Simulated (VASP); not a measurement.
# Cl-terminated Ge(111): relaxation, ionisation energy and affinity, part 2 of 3

Where do the bulk band edges lie against the vacuum outside Cl-terminated Ge(111)?

VASP 6.6.1, plane waves and PAW; the level of theory is named at each step.

So far. Step 3 (Relax the host again, on a new basis): The start already met the threshold, so nothing moved. Step 4 (Band edges of the bulk): The run ends at a pressure of -0.19 GPa.

## 5. Relaxing the slab

This step: PBE; plane waves and PAW (Ge, H, Cl) (VASP 6.6.1).

System of this step: Cl-terminated Ge(111). The cell holds 12 atoms: 10 Ge, 1 H and 1 Cl. Cell: a = 4.093 Å, b = 4.093 Å, c = 33.915 Å, α = 90.0°, β = 90.0°, γ = 60.0°. It derives from Ge. 10 layers of Ge at this functional's lattice, Cl on top and H below. Vacuum lies along c.

All atoms relax at the fixed cell.

INCAR

```
SYSTEM = Ge10HCl
PREC = Normal
ENCUT = 320
EDIFF = 1E-05
NELM = 120
ISMEAR = 0
SIGMA = 0.03
LREAL = .FALSE.
ALGO = Fast
GGA = PE
NBANDS = 36
LORBIT = 11
LWAVE = .FALSE.
LCHARG = .FALSE.
KPAR = 4
IBRION = 2
NSW = 60
ISIF = 2
EDIFFG = -0.03
POTIM = 0.4
MAXMIX = 40
IDIPOL = 3
LDIPOL = .TRUE.
DIPOL = 0.5 0.5 0.493
```

POSCAR

```
Ge10HCl
1.0
    4.0934265367      0.0000000000      0.0000000000
    2.0467132684      3.5450113693      0.0000000000
    0.0000000000      0.0000000000     33.9146422789
Ge H Cl
10 1 1
Direct
    0.3333333300      0.3333333300      0.2818841500
    0.6666666700      0.6666666700      0.3065215100
    0.6666666700      0.6666666700      0.3804335800
    0.0000000000      0.0000000000      0.4050709400
    0.0000000000      0.0000000000      0.4789830100
    0.3333333300      0.3333333300      0.5036203700
    0.3333333300      0.3333333300      0.5775324500
    0.6666666700      0.6666666700      0.6021698000
    0.6666666700      0.6666666700      0.6760818800
    0.0000000000      0.0000000000      0.7007192400
    0.3333333300      0.3333333300      0.2358863200
    0.0000000000      0.0000000000      0.7641136800
```

KPOINTS

```
Automatic mesh
0
Gamma
9 9 1
0 0 0
```

PAW data sets: Ge, H and Cl (PBE family, release 64).

The run is started by

```
$ mpirun -np 4 vasp_std
```

Log:

```text
[banner, memory and clock lines left out]
running    4 mpi-ranks, on    1 nodes
 distrk:  each k-point on    1 cores,    4 groups
 distr:  one band on    1 cores,    1 groups

 POSCAR found type information on POSCAR GeH Cl
 POSCAR found :  3 types and      12 ions
 LDA part: xc-table for (Slater+PW92), standard interpolation
 POSCAR, INCAR and KPOINTS ok, starting setup
 FFT: planning ... GRIDC
 FFT: planning ... GRID_SOFT
 FFT: planning ... GRID
 WAVECAR not read
 entering main loop
       N       E                     dE             d eps       ncg     rms          rms(c)
DAV:   1     0.211044723872E+03    0.21104E+03   -0.12416E+04   864   0.686E+02
DAV:   2    -0.252145750246E+02   -0.23626E+03   -0.22622E+03  1192   0.151E+02
DAV:   3    -0.507803913008E+02   -0.25566E+02   -0.25113E+02  1060   0.534E+01
DAV:   4    -0.515973667378E+02   -0.81698E+00   -0.81259E+00  1184   0.106E+01
DAV:   5    -0.516224519393E+02   -0.25085E-01   -0.25074E-01  1168   0.181E+00    0.865E+00
RMM:   6    -0.510845903644E+02    0.53786E+00   -0.41806E-01   864   0.205E+00    0.535E+00
RMM:   7    -0.508971908158E+02    0.18740E+00   -0.68672E-01   865   0.287E+00    0.787E-01
RMM:   8    -0.508965054690E+02    0.68535E-03   -0.57369E-02   877   0.100E+00    0.321E-01
RMM:   9    -0.508937826578E+02    0.27228E-02   -0.15956E-02   911   0.470E-01    0.179E-01
RMM:  10    -0.508907636112E+02    0.30190E-02   -0.33960E-03   889   0.211E-01    0.956E-02
RMM:  11    -0.508909849994E+02   -0.22139E-03   -0.17506E-03   885   0.140E-01    0.429E-02
RMM:  12    -0.508910027944E+02   -0.17795E-04   -0.63830E-04   894   0.857E-02    0.228E-02
RMM:  13    -0.508911569691E+02   -0.15417E-03   -0.19309E-04   911   0.445E-02    0.109E-02
RMM:  14    -0.508912828908E+02   -0.12592E-03   -0.86447E-05   764   0.303E-02    0.879E-03
RMM:  15    -0.508914370312E+02   -0.15414E-03   -0.51696E-05   693   0.205E-02    0.496E-03
RMM:  16    -0.508914916214E+02   -0.54590E-04   -0.19115E-05   628   0.123E-02    0.332E-03
RMM:  17    -0.508915442910E+02   -0.52670E-04   -0.79904E-06   587   0.835E-03    0.175E-03
RMM:  18    -0.508915572858E+02   -0.12995E-04   -0.21833E-06   478   0.482E-03    0.153E-03
RMM:  19    -0.508915807749E+02   -0.23489E-04   -0.17878E-06   475   0.433E-03    0.664E-04
RMM:  20    -0.508915868437E+02   -0.60688E-05   -0.36518E-07   341   0.298E-03
   1 F= -.50891587E+02 E0= -.50891366E+02  d E =-.508916E+02
 curvature:   0.00 expect dE= 0.000E+00 dE for cont linesearch  0.000E+00
 trial: gam= 0.00000 g(F)=  0.481E-01 g(S)=  0.000E+00 ort = 0.000E+00 (trialstep = 0.100E+01)
 search vector abs. value=  0.481E-01
 bond charge predicted
       N       E                     dE             d eps       ncg     rms          rms(c)
DAV:   1    -0.509048905336E+02   -0.13310E-01   -0.13843E+00  1008   0.395E+00    0.120E+00
RMM:   2    -0.509166634476E+02   -0.11773E-01   -0.93809E-02   864   0.120E+00    0.489E-01
RMM:   3    -0.509090123997E+02    0.76510E-02   -0.25749E-02   873   0.624E-01    0.122E-01
RMM:   4    -0.509089884071E+02    0.23993E-04   -0.67558E-03   990   0.318E-01    0.174E-01
RMM:   5    -0.509093616127E+02   -0.37321E-03   -0.99295E-04   899   0.120E-01    0.531E-02
RMM:   6    -0.509093304140E+02    0.31199E-04   -0.91144E-04   862   0.897E-02    0.669E-02
RMM:   7    -0.509094076781E+02   -0.77264E-04   -0.19156E-04   847   0.490E-02    0.262E-02
RMM:   8    -0.509094681784E+02   -0.60500E-04   -0.91227E-05   808   0.328E-02    0.152E-02
RMM:   9    -0.509094709085E+02   -0.27302E-05   -0.17855E-05   605   0.158E-02
   2 F= -.50909471E+02 E0= -.50909221E+02  d E =-.178841E-01
[... from here on, the cycles between the ionic steps are left out ...]
   3 F= -.50910523E+02 E0= -.50910278E+02  d E =-.189358E-01
   4 F= -.50911827E+02 E0= -.50911581E+02  d E =-.130476E-02
   5 F= -.50913581E+02 E0= -.50913338E+02  d E =-.305845E-02
   6 F= -.50914193E+02 E0= -.50913937E+02  d E =-.611360E-03
   7 F= -.50914231E+02 E0= -.50913970E+02  d E =-.649797E-03
   8 F= -.50914680E+02 E0= -.50914416E+02  d E =-.449299E-03
   9 F= -.50914733E+02 E0= -.50914468E+02  d E =-.502202E-03
 curvature:  -2.35 expect dE=-0.471E-03 dE for cont linesearch -0.339E-05
 trial: gam= 0.45756 g(F)=  0.201E-03 g(S)=  0.000E+00 ort =-0.367E-04 (trialstep = 0.166E+01)
 search vector abs. value=  0.362E-03
 bond charge predicted
       N       E                     dE             d eps       ncg     rms          rms(c)
DAV:   1    -0.509149189200E+02   -0.19045E-03   -0.10105E-02   888   0.416E-01    0.326E-02
RMM:   2    -0.509149514602E+02   -0.32540E-04   -0.49962E-04   867   0.862E-02    0.212E-02
RMM:   3    -0.509149633064E+02   -0.11846E-04   -0.11217E-04   871   0.401E-02    0.216E-02
RMM:   4    -0.509149672147E+02   -0.39082E-05   -0.40677E-05   688   0.242E-02
  10 F= -.50914967E+02 E0= -.50914705E+02  d E =-.234073E-03
 trial-energy change:   -0.000234  1 .order   -0.000204   -0.000305   -0.000104
 step:   2.5154(harm=  2.5154)  dis= 0.00482  next Energy=   -50.914964 (dE=-0.231E-03)
 reached required accuracy - stopping structural energy minimisation
```

Run time: 70 s. Hardware: 4 MPI ranks of AMD EPYC 7R43, shared host; peak memory 1 GiB.

OUTCAR, selected parts (step 5):

```text
   k-points           NKPTS =     12   k-points in BZ     NKDIM =     12   number of bands    NBANDS=     36

   ENCUT  =  320.0 eV  23.52 Ry    4.85 a.u.   5.97  5.97 49.47*2*pi/ulx,y,z

   NELECT =      48.0000    total number of electrons

 dipolmoment           0.000000      0.000000      0.129079 electrons x Angstroem

 E-fermi :  -0.6744

 k-point     1 :       0.0000    0.0000    0.0000
  band No.  band energies     occupation
    ...
     21      -0.9522      2.00000
     22      -0.9522      2.00000
     23      -0.6981      1.73733
     24      -0.6779      1.13134
     25      -0.6779      1.13133
     26      -0.5658      0.00000
     27      -0.4247      0.00000
     28      -0.1621      0.00000
     29       0.0118      0.00000
     30       1.7036      0.00000
    ...

  Total        0.0266233      0.0266233     -0.8017208      0.0000000      0.0000000      0.0000000
  in kB        0.0866724      0.0866724     -2.6100081      0.0000000      0.0000000      0.0000000
  external PRESSURE =      -0.8122211 kB  Pullay stress =       0.0000000 kB

 POSITION                                       TOTAL-FORCE (eV/Angst)
 -----------------------------------------------------------------------------------
      2.04671      1.18167      9.60037         0.000000      0.000000      0.003102
      4.09343      2.36334     10.38909         0.000000      0.000000      0.008391
      4.09343      2.36334     12.88474         0.000000      0.000000      0.017663
      0.00000      0.00000     13.72415         0.000000      0.000000      0.016233
      0.00000      0.00000     16.23389        -0.000000     -0.000000      0.008056
      2.04671      1.18167     17.07744        -0.000000     -0.000000     -0.017183
      2.04671      1.18167     19.58652         0.000000      0.000000     -0.023622
      4.09343      2.36334     20.43084         0.000000      0.000000     -0.019521
      4.09343      2.36334     22.93649         0.000000      0.000000      0.000263
      2.04671      3.54501     23.73046        -0.000000      0.000000     -0.007726
      2.04671      1.18167      8.02629         0.000000      0.000000      0.012939
      0.00000      0.00000     25.91758         0.000000      0.000000      0.001406
 -----------------------------------------------------------------------------------
    total drift:                                0.000177      0.000102      0.012579

  FREE ENERGIE OF THE ION-ELECTRON SYSTEM (eV)
  ---------------------------------------------------
  free  energy   TOTEN  =       -50.9149672147 eV

  energy  without entropy=      -50.9144433821  energy(sigma->0) =      -50.91470530

 vacuum level on the upper side and lower side of the slab         5.210         3.556

[... 1 part as in an earlier step ...]

[... 15 further parts left out ...]
```

CONTCAR:

```
Ge10HCl
   1.00000000000000
     4.0934265367000000    0.0000000000000000    0.0000000000000000
     2.0467132684000000    3.5450113693000000    0.0000000000000000
     0.0000000000000000    0.0000000000000000   33.9146422788999971
  Ge              H               Cl
    10     1     1
Direct
     0.3333333300000021    0.3333333300000021    0.2830745394542142
     0.6666666699999979    0.6666666699999979    0.3063304673277241
     0.6666666699999979    0.6666666699999979    0.3799167125089396
     0.0000000000000000    0.0000000000000000    0.4046672558964991
     0.0000000000000000    0.0000000000000000    0.4786689879496853
     0.3333333300000021    0.3333333300000021    0.5035419427973348
     0.3333333300000021    0.3333333300000021    0.5775240525933014
     0.6666666699999979    0.6666666699999979    0.6024193719024186
     0.6666666699999979    0.6666666699999979    0.6763006080753206
     0.0000000000000000    1.0000000000000000    0.6997112726397918
     0.3333333300000021    0.3333333300000021    0.2366615239881302
     0.0000000000000000    0.0000000000000000    0.7642001948666454
```

The run keeps the 6 symmetry operations of its start, so it cannot find a distortion of lower symmetry.

Step by step:

```
step  energy less that of the first step (eV)  largest force (eV/Å)
   1                                   0.0000                0.7698
   2                                  -0.0179                0.2213
   3                                  -0.0189                0.1135
   4                                  -0.0202                0.1013
   5                                  -0.0220                0.0646
   6                                  -0.0226                0.0568
   7                                  -0.0226                0.0821
   8                                  -0.0231                0.0324
   9                                  -0.0231                0.0396
  10                                  -0.0234                0.0236
```

The atoms that moved most (Å):

```
atom     dx     dy      dz  length
 Ge1  0.000  0.000   0.040   0.040
Ge10  0.000  0.000  -0.034   0.034
 H11  0.000  0.000   0.026   0.026
 Ge3  0.000  0.000  -0.018   0.018
 Ge4  0.000  0.000  -0.014   0.014
 Ge5  0.000  0.000  -0.011   0.011
 Ge8  0.000  0.000   0.008   0.008
 Ge9  0.000  0.000   0.007   0.007
```

Final coordinates:

```xyz
12
Lattice="4.0934 0.0000 0.0000 2.0467 3.5450 0.0000 0.0000 0.0000 33.9146" Properties=species:S:1:pos:R:3
Ge    2.0467    1.1817    9.6004
Ge    4.0934    2.3633   10.3891
Ge    4.0934    2.3633   12.8847
Ge    0.0000    0.0000   13.7241
Ge    0.0000    0.0000   16.2339
Ge    2.0467    1.1817   17.0774
Ge    2.0467    1.1817   19.5865
Ge    4.0934    2.3633   20.4308
Ge    4.0934    2.3633   22.9365
Ge    0.0000    0.0000   23.7305
H     2.0467    1.1817    8.0263
Cl    0.0000    0.0000   25.9176
```

This step gave:

* electronic cycles: 64
* electrons: 48
* free energy (TOTEN): -50.9150 eV
* energy at zero smearing: -50.9147 eV
* Fermi energy: -0.6744 eV
* dipole moment: 0, 0, 0.1291 e·Å

The run ended after 10 ionic steps, 0.023 eV below its first step, once the forces on the free atoms met EDIFFG = -0.03.

VASP counts the dipole in electrons times Å, so a positive number points the physical dipole along −c.

[end of part 2 of 3]

[Lines on the potential files, build, host, timing and source positions are cut from VASP's logs without a mark.]

[Logs are printed without paths, hosts, clocks, repeated set-up lines and the standing remarks that a program may print on its own settings, such as how far it seeks lower states.]

[Hosts, paths, dates, database ids (printed as entryN), source tags and the programs' standing remarks are cut or masked in the printed files.]

[Runs that stopped without an error message from VASP are left out.]

[In band tables of VASP the shares of atoms and orbitals are scaled to a sum of 1 inside the atoms' spheres.]
